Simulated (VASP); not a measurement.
These are PBE GGA, VASP's PBE PAW potentials (set 64) (plane waves; VASP) values and carry that method's errors.

The input files of a VASP run:

File POSCAR:
```
KI(100) slab
1
    5.0828106971     0.0000000000     0.0000000000
    0.0000000000     5.0828106971    -0.0000000000
   -0.0000000000    -0.0000000000    29.6270944338
K I
4 4
Direct
  0.0000000000   0.5000000000   0.3180340000
  0.5000000000   0.0000000000   0.4393450000
  0.0000000000   0.5000000000   0.5606550000
  0.5000000000   0.0000000000   0.6819660000
  0.0000000000   0.5000000000   0.4393450000
  0.5000000000   0.0000000000   0.3180340000
  0.0000000000   0.5000000000   0.6819660000
  0.5000000000   0.0000000000   0.5606550000
```

KPOINTS:
```
Automatic mesh
0
Gamma
4 4 1
0 0 0
```

### INCAR
```
PREC = Normal
ISMEAR = 0
LCHARG = .False.
IBRION = 2   # conjugate gradients
NELMIN = 4
LREAL = .False.
SYSTEM = KI(100) slab
NELM = 100   # most electronic steps
EDIFFG = -0.03   # ionic stop
LASPH = .True.
DIPOL = 0.5 0.5 0.5
ALGO = Normal   # blocked Davidson
NSW = 50
LDIPOL = .True.
LMAXMIX = 4   # l cut-off of mixed one-centre charges
SIGMA = 0.05
ISIF = 2   # forces and stress, cell fixed
LWAVE = .True.
EDIFF = 1E-5   # SCF stop (eV)
GGA = PE
IDIPOL = 3
ENCUT = 400
```

POTCAR, in this order: K_sv I (PBE.64 set). Program: vasp_std.

Output

**OUTCAR**
```
 ion  position               nearest neighbor table
   1  0.000  0.500  0.318-   6 3.59   6 3.59   6 3.59   6 3.59   5 3.59
   2  0.500  0.000  0.439-   8 3.59   5 3.59   5 3.59   5 3.59   5 3.59   6 3.59
   3  0.000  0.500  0.561-   5 3.59   8 3.59   8 3.59   8 3.59   8 3.59   7 3.59
   4  0.500  0.000  0.682-   7 3.59   7 3.59   7 3.59   7 3.59   8 3.59
   5  0.000  0.500  0.439-   3 3.59   2 3.59   2 3.59   2 3.59   2 3.59   1 3.59
   6  0.500  0.000  0.318-   1 3.59   1 3.59   1 3.59   1 3.59   2 3.59
   7  0.000  0.500  0.682-   4 3.59   4 3.59   4 3.59   4 3.59   3 3.59
   8  0.500  0.000  0.561-   2 3.59   3 3.59   3 3.59   3 3.59   3 3.59   4 3.59
  LATTYP: Found a simple tetragonal cell.
 ALAT       =     5.0828106971
 C/A-ratio  =     5.8288801609
 Subroutine PRICEL returns:
 Original cell was already a primitive cell.
 Subroutine GETGRP returns: Found 16 space group operations
The static configuration has the point symmetry D_2d.
 The point group associated with its full space group is D_4h.
The dynamic configuration has the point symmetry D_2d.
 Subroutine INISYM returns: Found 16 space group operations
 Subroutine IBZKPT returns following result:
 Found      6 irreducible k-points:

 Following reciprocal coordinates:
            Coordinates               Weight
  0.000000  0.000000  0.000000      1.000000
  0.250000  0.000000  0.000000      4.000000
  0.500000  0.000000  0.000000      2.000000
  0.250000  0.250000  0.000000      4.000000
  0.500000  0.250000  0.000000      4.000000
  0.500000  0.500000  0.000000      1.000000
   k-points           NKPTS =      6   k-points in BZ     NKDIM =      6   number of bands    NBANDS=     38
   number of dos      NEDOS =    301   number of ions     NIONS =      8
   total plane-waves  NPLWV = 117600
   dimension x,y,z NGX =    28 NGY =   28 NGZ =  150
   dimension x,y,z NGXF=    56 NGYF=   56 NGZF=  300
   ions per type =               4   4
   PREC   = normal    normal or accurate (medium, high low for compatibility)
   ISTART =      0    job   : 0-new  1-cont  2-samecut
   ICHARG =      2    charge: 1-file 2-atom 10-const
   ISPIN  =      1    spin polarized calculation?
   LNONCOLLINEAR =      F non collinear calculations
   LSORBIT =      F    spin-orbit coupling
   INIWAV =      1    electr: 0-lowe 1-rand  2-diag
   ENCUT  =  400.0 eV  29.40 Ry    5.42 a.u.   8.29  8.29 48.31*2*pi/ulx,y,z
   NELM   =    100;   NELMIN=  4; NELMDL= -5     # of ELM steps
   EDIFF  = 0.1E-04   stopping-criterion for ELM
   LREAL  =      F    real-space projection
   NLSPLINE    = F    spline interpolate recip. space projectors
   LMAXMIX     =    4 max onsite mixed and CHGCAR
   VOSKOWN=      0    Vosko Wilk Nusair interpolation
   EDIFFG = -.3E-01   stopping-criterion for IOM
   NSW    =     50    number of steps for IOM
   NBLOCK =      1;   KBLOCK =     50    inner block; outer block
   IBRION =      2    ionic relax: 0-MD 1-quasi-New 2-CG
   NFREE  =      1    steps in history (QN), initial steepest desc. (CG)
   ISIF   =      2    stress and relaxation
   ISYM   =      2    0-nonsym 1-usesym 2-fastsym
   TEIN   =    0.0    initial temperature
   TEBEG  =    0.0;   TEEND  =   0.0 temperature during run
   SMASS  =  -3.00    Nose mass-parameter (am)
   PSTRESS=    0.0 pullay stress
   NELECT =      64.0000    total number of electrons
   EFERMI =   0.00;   METHOD = LEGACY
   ISMEAR =     0;   SIGMA  =   0.05  broadening in eV -4-tet -1-fermi 0-gaus
   IALGO  =     38    algorithm
   LDIAG  =      T    sub-space diagonalisation (order eigenvalues)
   IMIX   =      4    mixing-type and parameters
     AMIX     =   0.40;   BMIX     =  1.00
     AMIX_MAG =   1.60;   BMIX_MAG =  1.00
     AMIN     =   0.10
   GGA     = PE    functional components
   VOSKOWN =     0    Vosko Wilk Nusair interpolation
   LHFCALC =     F    Hartree Fock is set to
   LHFONE  =     F    Hartree Fock one center treatment
   AEXX    =    0.0000 exact exchange contribution
...
```

### OSZICAR
```
       N       E                     dE             d eps       ncg     rms          rms(c)
DAV:   1     0.469896169190E+03    0.46990E+03   -0.21500E+04   504   0.103E+03
DAV:   2     0.328112590450E+02   -0.43708E+03   -0.42897E+03   616   0.267E+02
DAV:   3    -0.204442987264E+02   -0.53256E+02   -0.53162E+02   618   0.802E+01
DAV:   4    -0.224740584043E+02   -0.20298E+01   -0.20267E+01   592   0.206E+01
DAV:   5    -0.226299720152E+02   -0.15591E+00   -0.15588E+00   864   0.418E+00    0.551E+00
DAV:   6    -0.220968084908E+02    0.53316E+00   -0.78896E-01   576   0.316E+00    0.397E+00
DAV:   7    -0.219725646098E+02    0.12424E+00   -0.11244E+00   522   0.344E+00    0.158E+00
DAV:   8    -0.219816241058E+02   -0.90595E-02   -0.15847E-01   584   0.153E+00    0.354E-01
DAV:   9    -0.219814882362E+02    0.13587E-03   -0.10258E-02   704   0.303E-01    0.201E-01
DAV:  10    -0.219818137050E+02   -0.32547E-03   -0.18041E-03   560   0.155E-01    0.114E-01
DAV:  11    -0.219817195007E+02    0.94204E-04   -0.35308E-03   528   0.207E-01    0.712E-02
DAV:  12    -0.219829369379E+02   -0.12174E-02   -0.14285E-03   532   0.134E-01    0.576E-02
DAV:  13    -0.219835831884E+02   -0.64625E-03   -0.34146E-04   516   0.646E-02    0.532E-02
DAV:  14    -0.219839512331E+02   -0.36804E-03   -0.47348E-05   474   0.317E-02    0.265E-02
DAV:  15    -0.219847638626E+02   -0.81263E-03   -0.14096E-04   450   0.436E-02    0.121E-02
DAV:  16    -0.219849134957E+02   -0.14963E-03   -0.17800E-05   408   0.158E-02    0.167E-02
DAV:  17    -0.219849973228E+02   -0.83827E-04   -0.25196E-06   324   0.723E-03    0.645E-03
DAV:  18    -0.219852766881E+02   -0.27937E-03   -0.34377E-05   374   0.165E-02    0.160E-02
DAV:  19    -0.219852793403E+02   -0.26522E-05   -0.27615E-06   336   0.526E-03
   1 F= -.21985279E+02 E0= -.21985279E+02  d E =-.219853E+02
       N       E                     dE             d eps       ncg     rms          rms(c)
DAV:   1    -0.219861902865E+02   -0.91360E-03   -0.11332E-01   492   0.119E+00    0.730E-02
DAV:   2    -0.219864639913E+02   -0.27370E-03   -0.29924E-03   516   0.246E-01    0.298E-02
DAV:   3    -0.219864778669E+02   -0.13876E-04   -0.14349E-04   522   0.349E-02    0.215E-02
DAV:   4    -0.219864865385E+02   -0.86716E-05   -0.56566E-06   330   0.144E-02
   2 F= -.21986487E+02 E0= -.21986487E+02  d E =-.120720E-02
       N       E                     dE             d eps       ncg     rms          rms(c)
DAV:   1    -0.219870525197E+02   -0.57465E-03   -0.10156E+00   468   0.357E+00    0.218E-01
DAV:   2    -0.219893536160E+02   -0.23011E-02   -0.26710E-02   516   0.737E-01    0.890E-02
DAV:   3    -0.219894005321E+02   -0.46916E-04   -0.12980E-03   672   0.105E-01    0.657E-02
DAV:   4    -0.219893777287E+02    0.22803E-04   -0.43135E-05   504   0.374E-02    0.399E-02
DAV:   5    -0.219893744168E+02    0.33119E-05   -0.77360E-05   514   0.526E-02
   3 F= -.21989374E+02 E0= -.21989374E+02  d E =-.409508E-02
       N       E                     dE             d eps       ncg     rms          rms(c)
DAV:   1    -0.219832168822E+02    0.61608E-02   -0.40822E+00   456   0.716E+00    0.437E-01
DAV:   2    -0.219924813504E+02   -0.92645E-02   -0.10737E-01   516   0.148E+00    0.179E-01
DAV:   3    -0.219926851899E+02   -0.20384E-03   -0.51606E-03   656   0.210E-01    0.132E-01
DAV:   4    -0.219925900002E+02    0.95190E-04   -0.18658E-04   570   0.757E-02    0.806E-02
DAV:   5    -0.219925397925E+02    0.50208E-04   -0.30874E-04   522   0.104E-01    0.281E-02
DAV:   6    -0.219925746765E+02   -0.34884E-04   -0.18909E-04   522   0.440E-02    0.266E-02
DAV:   7    -0.219926102439E+02   -0.35567E-04   -0.13892E-05   372   0.220E-02    0.194E-02
DAV:   8    -0.219926632825E+02   -0.53039E-04   -0.19338E-05   374   0.226E-02    0.133E-02
DAV:   9    -0.219927299075E+02   -0.66625E-04   -0.22911E-05   392   0.152E-02    0.950E-03
DAV:  10    -0.219927515189E+02   -0.21611E-04   -0.44799E-06   338   0.759E-03    0.969E-03
DAV:  11    -0.219927614345E+02   -0.99156E-05   -0.21199E-06   324   0.458E-03
   4 F= -.21992761E+02 E0= -.21992761E+02  d E =-.748209E-02
```

### OUTCAR
```
------------------------ aborting loop because EDIFF is reached ----------------------------------------
  FORCE on cell =-STRESS in cart. coord.  units (eV):
  Direction    XX          YY          ZZ          XY          YZ          ZX
  --------------------------------------------------------------------------------------
  Total       -0.7022836     -0.7022836     -0.1399064      0.0000000     -0.0000000      0.0000000
  in kB       -1.4700299     -1.4700299     -0.2928540      0.0000000     -0.0000000      0.0000000
  external PRESSURE =      -1.0776379 kB  Pullay stress =       0.0000000 kB
  volume of cell :      765.41
      direct lattice vectors                 reciprocal lattice vectors
     5.082810697  0.000000000  0.000000000     0.196741539  0.000000000  0.000000000
     0.000000000  5.082810697  0.000000000     0.000000000  0.196741539  0.000000000
     0.000000000  0.000000000 29.627094434     0.000000000  0.000000000  0.033752888
 POSITION                                       TOTAL-FORCE (eV/Angst)
 -----------------------------------------------------------------------------------
      5.08281      2.54141      9.46521        -0.000000      0.000000      0.023814
      2.54141      5.08281     13.01123        -0.000000     -0.000000     -0.028236
      5.08281      2.54141     16.61587        -0.000000      0.000000      0.028236
      2.54141      5.08281     20.16189        -0.000000      0.000000     -0.023814
      5.08281      2.54141     13.00879        -0.000000     -0.000000      0.026340
      2.54141      5.08281      9.39090         0.000000      0.000000     -0.011983
      5.08281      2.54141     20.23619        -0.000000      0.000000      0.011983
      2.54141      5.08281     16.61831        -0.000000      0.000000     -0.026340
 -----------------------------------------------------------------------------------
    total drift:                                0.000000      0.000000     -0.000000
  FREE ENERGIE OF THE ION-ELECTRON SYSTEM (eV)
  ---------------------------------------------------
  free  energy   TOTEN  =       -21.9927614345 eV

  energy  without entropy=      -21.9927614345  energy(sigma->0) =      -21.99276143

 reached required accuracy - stopping structural energy minimisation
```
(Selected blocks of OUTCAR.)

**CONTCAR**
```
KI(100) slab
   1.00000000000000
     5.0828106971000002    0.0000000000000000    0.0000000000000000
     0.0000000000000000    5.0828106971000002    0.0000000000000000
     0.0000000000000000    0.0000000000000000   29.6270944338000000
  K               I
     4     4
Direct
     1.0000000000000000    0.5000000000000000    0.3194781459396446
     0.5000000000000000    1.0000000000000000    0.4391665323294446
     1.0000000000000000    0.5000000000000000    0.5608334676705554
     0.5000000000000000    1.0000000000000000    0.6805218540603555
     1.0000000000000000    0.5000000000000000    0.4390840897358670
     0.5000000000000000    1.0000000000000000    0.3169699842884131
     1.0000000000000000    0.5000000000000000    0.6830300157115868
     0.5000000000000000    1.0000000000000000    0.5609159102641330
```

### OUTCAR
```
 val. band max:       -3.2300670391   @ k =   0.0000   0.0000   0.0000

 cond. band min:       0.6641105561   @ k =   0.0000   0.0000   0.0000


 Fermi energy:        -2.9835249022

 k-point     1 :       0.0000    0.0000    0.0000
  band No.  band energies     occupation
      1     -32.0392      2.00000
      2     -32.0392      2.00000
      3     -31.8339      2.00000
      4     -31.8330      2.00000
      5     -15.5685      2.00000
      6     -15.5678      2.00000
      7     -15.5049      2.00000
      8     -15.5049      2.00000
      9     -15.5049      2.00000
     10     -15.5049      2.00000
     11     -15.3471      2.00000
     12     -15.3288      2.00000
     13     -15.3276      2.00000
     14     -15.3276      2.00000
     15     -15.3205      2.00000
     16     -15.3205      2.00000
     17     -13.6454      2.00000
     18     -13.5807      2.00000
     19     -13.4275      2.00000
     20     -13.4228      2.00000
     21      -4.1249      2.00000
     22      -3.8834      2.00000
     23      -3.5448      2.00000
     24      -3.5448      2.00000
     25      -3.5266      2.00000
     26      -3.4157      2.00000
     27      -3.4157      2.00000
     28      -3.3128      2.00000
     29      -3.2664      2.00000
     30      -3.2664      2.00000
     31      -3.2301      2.00000
     32      -3.2301      2.00000
     33       0.6641      0.00000
     34       1.0156      0.00000
     35       1.6401      0.00000
     36       1.8632      0.00000
     37       2.1473      0.00000
     38       2.2155      0.00000

 k-point     2 :       0.2500    0.0000    0.0000
  band No.  band energies     occupation
      1     -32.0389      2.00000
      2     -32.0389      2.00000
      3     -31.8335      2.00000
      4     -31.8328      2.00000
      5     -15.5689      2.00000
      6     -15.5684      2.00000
      7     -15.5345      2.00000
      8     -15.5344      2.00000
      9     -15.5025      2.00000
     10     -15.5025      2.00000
...
```

Unless said otherwise, spin-orbit coupling is left out, though it shifts the bands of the heavy elements here.

The cell is a thin slab with vacuum, built from KI (rock salt): (100) face.
